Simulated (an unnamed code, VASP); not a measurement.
## SiTe2 in two plane-wave programs

Wanted: the spread between two codes on one cell, functional and k mesh. The cell is taken from a series of runs on this material, whose earlier steps may have relaxed, scaled, displaced or heated it; both programs get it as it stands.

Calculated with the unnamed code; plane waves, with VASP 6.6.1 beside it; PBE.

**1. Starting point**

The cell holds 3 atoms: 1 Si and 2 Te. Its edges and angles: a = 3.542 Å, b = 3.542 Å, c = 31.000 Å, α = 90.0°, β = 90.0°, γ = 120.0°. Vacuum lies along c.

**2. VASP: zone-centre phonons, PBE**

Second derivatives magnify differences that forces hide, and they need a tight electronic threshold.

Lines of VASP's logs that name or quote its potential files are left out.

The input, INCAR:

```
SYSTEM = SiTe2
PREC = Accurate
ENCUT = 500
EDIFF = 1E-08
NELM = 120
ISMEAR = 1
SIGMA = 0.2
LREAL = .FALSE.
ALGO = Normal
GGA = PE
NBANDS = 14
LORBIT = 11
LWAVE = .FALSE.
LCHARG = .FALSE.
ISIF = 2
IBRION = 8
LASPH = .TRUE.
GGA_COMPAT = .FALSE.
NELMDL = -8
KPAR = 2
```

The input, POSCAR:

```
SiTe2
1.0
    3.5422608276      0.0000000000      0.0000000000
   -1.7711304138      3.0676878635      0.0000000000
    0.0000000000      0.0000000000     31.0000000000
Si Te
1 2
Direct
    0.3333333333      0.6666666667      0.3225806452
    0.6666666666      0.3333333334      0.3845074955
    0.6666666666      0.3333333334      0.2606537949
```

The input, KPOINTS:

```
Automatic mesh
0
Gamma
15 15 1
0 0 0
```

Potentials, in the order of the species: Si and Te (PBE family, release 64).

On the command line:

```sh
mpirun -np 2 vasp_std
```

Numbers of over 12 decimals in the logs are rounded to 6 here.

Log:

```text
[banner, memory and clock lines left out]
running    2 mpi-ranks, on    1 nodes
 distrk:  each k-point on    1 cores,    2 groups
 distr:  one band on    1 cores,    1 groups

 POSCAR found type information on POSCAR SiTe
 POSCAR found :  2 types and       3 ions
 LDA part: xc-table for (Slater+PW92), standard interpolation
 POSCAR, INCAR and KPOINTS ok, starting setup
 FFT: planning ... GRIDC
 FFT: planning ... GRID_SOFT
 FFT: planning ... GRID
 WAVECAR not read
 entering main loop
       N       E                     dE             d eps       ncg     rms          rms(c)
DAV:   1     0.100627944796E+03    0.10063E+03   -0.43767E+03   756   0.743E+02
DAV:   2    -0.166660557334E+01   -0.10229E+03   -0.94389E+02  1278   0.123E+02
DAV:   3    -0.106764947950E+02   -0.90099E+01   -0.88758E+01  1044   0.456E+01
DAV:   4    -0.109124724132E+02   -0.23598E+00   -0.23544E+00   994   0.913E+00
DAV:   5    -0.109208214972E+02   -0.83491E-02   -0.83485E-02  1196   0.183E+00
DAV:   6    -0.109209439678E+02   -0.12247E-03   -0.12247E-03  1092   0.177E-01
DAV:   7    -0.109209480773E+02   -0.41095E-05   -0.41096E-05  1234   0.296E-02
DAV:   8    -0.109209482230E+02   -0.14571E-06   -0.14544E-06  1106   0.369E-03    0.888E+00
DAV:   9    -0.108292640686E+02    0.91684E-01   -0.12091E-01   948   0.260E+00    0.491E+00
DAV:  10    -0.108182914069E+02    0.10973E-01   -0.43799E-02  1050   0.118E+00    0.787E-01
DAV:  11    -0.108177963264E+02    0.49508E-03   -0.27021E-03  1082   0.323E-01    0.273E-01
DAV:  12    -0.108172154530E+02    0.58087E-03   -0.61377E-04  1002   0.139E-01    0.943E-02
DAV:  13    -0.108171864977E+02    0.28955E-04   -0.45862E-05  1038   0.477E-02    0.193E-02
DAV:  14    -0.108171652013E+02    0.21296E-04   -0.77977E-05   990   0.383E-02    0.259E-02
[...]
DAV:  21    -0.108175068352E+02   -0.67006E-05   -0.19730E-07   912   0.119E-03    0.207E-04
DAV:  22    -0.108175089167E+02   -0.20815E-05   -0.31172E-08   968   0.538E-04    0.183E-04
DAV:  23    -0.108175110778E+02   -0.21611E-05   -0.42595E-08   860   0.519E-04    0.249E-04
DAV:  24    -0.108175116535E+02   -0.57571E-06   -0.39156E-09   744   0.218E-04    0.431E-05
DAV:  25    -0.108175119004E+02   -0.24689E-06   -0.10894E-09   678   0.124E-04    0.904E-05
DAV:  26    -0.108175119890E+02   -0.88551E-07    0.21185E-10   682   0.603E-05    0.376E-05
DAV:  27    -0.108175120070E+02   -0.18051E-07    0.51582E-10   666   0.274E-05    0.968E-06
DAV:  28    -0.108175120147E+02   -0.76730E-08    0.56122E-10   626   0.152E-05
   1 F= -.10817512E+02 E0= -.10816417E+02  d E =-.328585E-02
 Linear response reoptimize wavefunctions to high precision
DAV:   1    -0.108175120159E+02   -0.11503E-08    0.58259E-10   658   0.748E-06
DAV:   2    -0.108175120159E+02   -0.21828E-10    0.57861E-10   690   0.346E-06
 Linear response DOF=           4
 Linear response progress:
  Degree of freedom:   1/  4
       N       E                     dE             d eps       ncg     rms          rms(c)
RMM:   1    -0.158924019123E-01   -0.15892E-01    0.42947E-03  7260   0.716E-01
RMM:   2    -0.144254852265E-01    0.14669E-02   -0.94095E-04  5017   0.170E-01    0.629E-02
RMM:   3    -0.144227245531E-01    0.27607E-05   -0.41655E-05  5036   0.400E-02    0.358E-02
RMM:   4    -0.144423711357E-01   -0.19647E-04   -0.15920E-05  5178   0.243E-02    0.440E-03
RMM:   5    -0.144349827045E-01    0.73884E-05   -0.86508E-07  5413   0.631E-03    0.168E-03
RMM:   6    -0.144299523660E-01    0.50303E-05   -0.74069E-08  5535   0.153E-03    0.568E-04
RMM:   7    -0.144302111925E-01   -0.25883E-06   -0.12962E-08  5547   0.552E-04    0.127E-04
RMM:   8    -0.144308270381E-01   -0.61585E-06   -0.16428E-08  5666   0.182E-04    0.321E-05
RMM:   9    -0.144307200626E-01    0.10698E-06    0.44877E-10  5666   0.620E-05    0.123E-05
RMM:  10    -0.144306843099E-01    0.35753E-07   -0.45464E-10  5910   0.193E-05    0.263E-06
RMM:  11    -0.144306887232E-01   -0.44133E-08   -0.15482E-09  5570   0.973E-06    0.529E-07
 first order change of Fermi-energy   0.14916E-04
 force on displaced ion       1 direction 1 :  -2.058   0.000   0.000
 Linear response progress:
  Degree of freedom:   2/  4
       N       E                     dE             d eps       ncg     rms          rms(c)
RMM:   1    -0.353789629403E-01   -0.35379E-01    0.50488E-02  1896   0.948E-01
RMM:   2    -0.326988269893E-01    0.26801E-02   -0.22799E-03  1227   0.285E-01    0.164E-01
RMM:   3    -0.327440783564E-01   -0.45251E-04   -0.16590E-04  1240   0.753E-02    0.778E-02
RMM:   4    -0.327937420785E-01   -0.49664E-04   -0.32896E-05  1327   0.290E-02    0.227E-02
RMM:   5    -0.327866398934E-01    0.71022E-05   -0.10242E-05  1285   0.127E-02    0.104E-02
RMM:   6    -0.327940697335E-01   -0.74298E-05   -0.12194E-06  1317   0.686E-03    0.443E-03
RMM:   7    -0.327910591843E-01    0.30105E-05   -0.14696E-07  1345   0.207E-03    0.572E-04
RMM:   8    -0.327929922340E-01   -0.19330E-05   -0.78240E-08  1363   0.977E-04    0.253E-04
RMM:   9    -0.327932950655E-01   -0.30283E-06   -0.27351E-08  1384   0.423E-04    0.153E-04
RMM:  10    -0.327928274672E-01    0.46760E-06   -0.33293E-09  1324   0.440E-04    0.726E-05
RMM:  11    -0.327928979353E-01   -0.70468E-07    0.16828E-08  1418   0.314E-04    0.488E-05
RMM:  12    -0.327928678870E-01    0.30048E-07    0.55442E-08  1406   0.248E-04    0.293E-05
RMM:  13    -0.327928084686E-01    0.59418E-07    0.41754E-08  1471   0.125E-04    0.208E-05
RMM:  14    -0.327928206616E-01   -0.12193E-07    0.97130E-09  1467   0.137E-04    0.975E-06
RMM:  15    -0.327928411960E-01   -0.20534E-07    0.42967E-08  1456   0.270E-05    0.709E-06
RMM:  16    -0.327928432998E-01   -0.21039E-08    0.56337E-09  1464   0.439E-05    0.254E-06
 first order change of Fermi-energy  -0.46409E-04
 force on displaced ion       1 direction 3 :  -0.000  -0.000  -2.724
 Linear response progress:
  Degree of freedom:   3/  4
       N       E                     dE             d eps       ncg     rms          rms(c)
RMM:   1    -0.372186597524E-01   -0.37219E-01    0.24804E-02  7440   0.960E-01
RMM:   2    -0.367015567478E-01    0.51710E-03   -0.15590E-03  5157   0.249E-01    0.429E-02
RMM:   3    -0.367053311726E-01   -0.37744E-05   -0.86077E-05  5125   0.561E-02    0.328E-02
RMM:   4    -0.366949838208E-01    0.10347E-04   -0.78314E-06  5437   0.176E-02    0.196E-02
RMM:   5    -0.366876249393E-01    0.73589E-05   -0.28681E-06  5242   0.111E-02    0.198E-03
RMM:   6    -0.366836727363E-01    0.39522E-05   -0.17310E-07  5693   0.272E-03    0.866E-04
RMM:   7    -0.366810567687E-01    0.26160E-05   -0.67378E-09  5575   0.730E-04    0.294E-04
RMM:   8    -0.366808268485E-01    0.22992E-06   -0.52798E-08  5658   0.235E-04    0.195E-04
RMM:   9    -0.366809306818E-01   -0.10383E-06   -0.30015E-08  5668   0.105E-04    0.607E-05
RMM:  10    -0.366810732381E-01   -0.14256E-06   -0.95856E-09  5892   0.443E-05    0.118E-05
RMM:  11    -0.366810793878E-01   -0.61498E-08   -0.23481E-10  5809   0.184E-05    0.214E-06
 first order change of Fermi-energy   0.12207E-04
 force on displaced ion       2 direction 1 :  -1.345  -0.001  -0.000
 Linear response progress:
  Degree of freedom:   4/  4
       N       E                     dE             d eps       ncg     rms          rms(c)
RMM:   1    -0.853572366163E-01   -0.85357E-01    0.57428E-02  1746   0.109E+00
RMM:   2    -0.842900725399E-01    0.10672E-02   -0.27206E-03  1228   0.311E-01    0.889E-02
RMM:   3    -0.842805428905E-01    0.95296E-05   -0.21686E-04  1265   0.838E-02    0.645E-02
RMM:   4    -0.842685007324E-01    0.12042E-04   -0.49442E-05  1319   0.338E-02    0.313E-02
RMM:   5    -0.842521439716E-01    0.16357E-04   -0.18064E-05  1332   0.189E-02    0.120E-02
RMM:   6    -0.842483318678E-01    0.38121E-05   -0.28788E-06  1291   0.698E-03    0.868E-03
RMM:   7    -0.842510206327E-01   -0.26888E-05   -0.36861E-07  1330   0.334E-03    0.107E-03
RMM:   8    -0.842514211649E-01   -0.40053E-06   -0.28496E-08  1335   0.929E-04    0.579E-04
RMM:   9    -0.842528238827E-01   -0.14027E-05   -0.36473E-08  1386   0.664E-04    0.349E-04
RMM:  10    -0.842532982754E-01   -0.47439E-06   -0.50395E-09  1407   0.234E-04    0.176E-04
RMM:  11    -0.842552718715E-01   -0.19736E-05   -0.50641E-08  1359   0.606E-04    0.166E-04
RMM:  12    -0.842553444806E-01   -0.72609E-07    0.56586E-09  1423   0.122E-04    0.118E-04
RMM:  13    -0.842557543228E-01   -0.40984E-06   -0.20539E-08  1405   0.197E-04    0.446E-05
RMM:  14    -0.842559253287E-01   -0.17101E-06   -0.31722E-08  1488   0.137E-04    0.321E-05
RMM:  15    -0.842559030810E-01    0.22248E-07    0.24319E-08  1465   0.115E-04    0.212E-05
RMM:  16    -0.842559250210E-01   -0.21940E-07    0.31097E-08  1477   0.345E-05    0.125E-05
RMM:  17    -0.842559594350E-01   -0.34414E-07   -0.15740E-08  1454   0.361E-05    0.638E-06
RMM:  18    -0.842559741470E-01   -0.14712E-07   -0.73860E-10  1365   0.137E-05    0.299E-06
RMM:  19    -0.842559795813E-01   -0.54344E-08    0.11996E-08  1350   0.130E-05    0.347E-06
 first order change of Fermi-energy   0.68069E+00
 force on displaced ion       2 direction 3 :  -0.000   0.000  -3.508
 Linear response finished
```

OUTCAR, selected parts (step 2):

```text
ion  position               nearest neighbor table
   1  0.333  0.667  0.323-   3 2.80   2 2.80   3 2.80   2 2.80   3 2.80   2 2.80
   2  0.667  0.333  0.385-   1 2.80   1 2.80   1 2.80
   3  0.667  0.333  0.261-   1 2.80   1 2.80   1 2.80

  LATTYP: Found a hexagonal cell.
 ALAT       =     3.5422608276
 C/A-ratio  =     8.7514730023

 Subroutine GETGRP returns: Found 12 space group operations
 (whereof  6 operations were pure point group operations)

The static configuration has the point symmetry C_3v.
 The point group associated with its full space group is D_3h.

 Found     27 irreducible k-points:

   k-points           NKPTS =     27   k-points in BZ     NKDIM =     27   number of bands    NBANDS=     14

   dimension x,y,z NGX =    28 NGY =   28 NGZ =  240
   dimension x,y,z NGXF=    56 NGYF=   56 NGZF=  480

   ENCUT  =  500.0 eV  36.75 Ry    6.06 a.u.   6.46  6.46 56.52*2*pi/ulx,y,z

   NELECT =      16.0000    total number of electrons

 k-points in reciprocal lattice and weights: Automatic mesh
   0.00000000  0.00000000  0.00000000       0.004
   0.06666667 -0.00000000  0.00000000       0.027
   0.13333333  0.00000000  0.00000000       0.027
   0.20000000  0.00000000  0.00000000       0.027
   0.26666667  0.00000000  0.00000000       0.027
   0.33333333  0.00000000  0.00000000       0.027
   0.40000000  0.00000000  0.00000000       0.027
   0.46666667 -0.00000000  0.00000000       0.027
   0.06666667  0.06666667  0.00000000       0.027
[...]
0.33333333  0.26666667  0.00000000       0.053
   0.33333333  0.33333333  0.00000000       0.009

 average (electrostatic) potential at core
       1 -91.9176       2 -96.5613       3 -96.5614

  Total        0.4742561      0.4742561      0.0182603     -0.0000000      0.0000000      0.0000000
  in kB        2.2556416      2.2556416      0.0868488     -0.0000000      0.0000000      0.0000000
  external PRESSURE =       1.5327107 kB  Pullay stress =       0.0000000 kB

  energy-cutoff  :      500.00
  volume of cell :      336.86
      direct lattice vectors                 reciprocal lattice vectors
     3.542260828  0.000000000  0.000000000     0.282305581  0.162989203  0.000000000
    -1.771130414  3.067687863  0.000000000     0.000000000  0.325978406  0.000000000
     0.000000000  0.000000000 31.000000000     0.000000000  0.000000000  0.032258065

 POSITION                                       TOTAL-FORCE (eV/Angst)
 -----------------------------------------------------------------------------------
     -0.00000      2.04513     10.00000         0.000000      0.000000     -0.000000
      1.77113      1.02256     11.91973         0.000000     -0.000000      0.005926
      1.77113      1.02256      8.08027        -0.000000     -0.000000     -0.005926
 -----------------------------------------------------------------------------------
    total drift:                                0.000000     -0.000000      0.000004

 Eigenvectors and eigenvalues of the dynamical matrix
 ----------------------------------------------------

   1 f  =    5.129736 THz    32.231082 2PiTHz  171.109577 cm-1    21.214874 meV
             X         Y         Z           dx          dy          dz
     -0.000000  2.045125 10.000000     0.000000    0.000000    0.949065
      1.771130  1.022563 11.919732     0.000000   -0.000000   -0.222796
      1.771130  1.022563  8.080268    -0.000000    0.000000   -0.222796

   2 f  =    4.458659 THz    28.014578 2PiTHz  148.724839 cm-1    18.439522 meV
             X         Y         Z           dx          dy          dz
     -0.000000  2.045125 10.000000    -0.949168    0.000010    0.000000
      1.771130  1.022563 11.919732     0.222576   -0.000002   -0.000000
      1.771130  1.022563  8.080268     0.222576   -0.000002    0.000000

   3 f  =    4.458659 THz    28.014578 2PiTHz  148.724839 cm-1    18.439522 meV
             X         Y         Z           dx          dy          dz
     -0.000000  2.045125 10.000000     0.000010    0.949168    0.000000
      1.771130  1.022563 11.919732    -0.000002   -0.222576    0.000000
      1.771130  1.022563  8.080268    -0.000002   -0.222576    0.000000

   4 f  =    3.290046 THz    20.671968 2PiTHz  109.744119 cm-1    13.606531 meV
             X         Y         Z           dx          dy          dz
     -0.000000  2.045125 10.000000     0.000000   -0.000000   -0.000000
      1.771130  1.022563 11.919732     0.000000   -0.000000   -0.707107
      1.771130  1.022563  8.080268    -0.000000    0.000000    0.707107

   5 f  =    1.783972 THz    11.209026 2PiTHz   59.506898 cm-1     7.377912 meV
             X         Y         Z           dx          dy          dz
     -0.000000  2.045125 10.000000     0.000000    0.000000    0.000000
      1.771130  1.022563 11.919732    -0.707107   -0.000012    0.000000
      1.771130  1.022563  8.080268     0.707107    0.000012    0.000000

   6 f  =    1.783972 THz    11.209026 2PiTHz   59.506898 cm-1     7.377912 meV
             X         Y         Z           dx          dy          dz
     -0.000000  2.045125 10.000000     0.000000    0.000000   -0.000000
      1.771130  1.022563 11.919732     0.000012   -0.707107   -0.000000
      1.771130  1.022563  8.080268    -0.000012    0.707107   -0.000000

   7 f/i=    0.000451 THz     0.002832 2PiTHz    0.015036 cm-1     0.001864 meV
             X         Y         Z           dx          dy          dz
     -0.000000  2.045125 10.000000    -0.281479    0.140890   -0.000000
      1.771130  1.022563 11.919732    -0.600178    0.300410   -0.000000
      1.771130  1.022563  8.080268    -0.600178    0.300410   -0.000000

   8 f/i=    0.000451 THz     0.002832 2PiTHz    0.015036 cm-1     0.001864 meV
             X         Y         Z           dx          dy          dz
     -0.000000  2.045125 10.000000    -0.140890   -0.281479    0.000000
      1.771130  1.022563 11.919732    -0.300410   -0.600178    0.000000
      1.771130  1.022563  8.080268    -0.300410   -0.600178    0.000000

   9 f/i=    0.001161 THz     0.007292 2PiTHz    0.038714 cm-1     0.004800 meV
             X         Y         Z           dx          dy          dz
     -0.000000  2.045125 10.000000     0.000000   -0.000000   -0.315080
      1.771130  1.022563 11.919732     0.000000   -0.000000   -0.671090
      1.771130  1.022563  8.080268     0.000000   -0.000000   -0.671090

 ELASTIC MODULI CONTR FROM IONIC RELAXATION (kBar)
 Direction    XX          YY          ZZ          XY          YZ          ZX
 --------------------------------------------------------------------------------
 XX         -61.2875     -7.4096    -82.4028      0.0000     -0.0000     -0.0000
 YY          -7.4096    -61.2875    -82.4028     -0.0000      0.0000      0.0000
 ZZ         -82.4028    -82.4028   -197.6858     -0.0000     -0.0000      0.0000
 XY           0.0000     -0.0000     -0.0000    -26.9389     -0.0000     -0.0000
 YZ          -0.0000      0.0000     -0.0000     -0.0000    -10.0164     -0.0000
 ZX          -0.0000      0.0000      0.0000     -0.0000     -0.0000    -91.5808
 --------------------------------------------------------------------------------
```

(Part 1 of 2 ends here.)

[Lines on the potential files, build, host, timing and source positions are cut from VASP's logs without a mark.]

[Logs are printed without paths, hosts, clocks, repeated set-up lines and the standing remarks that a program may print on its own settings, such as how far it seeks lower states.]

[Hosts, paths, dates, database ids (printed as entryN), source tags and the programs' standing remarks are cut or masked in the printed files.]

[VASP runs that did not converge can be left out without a line of their own.]
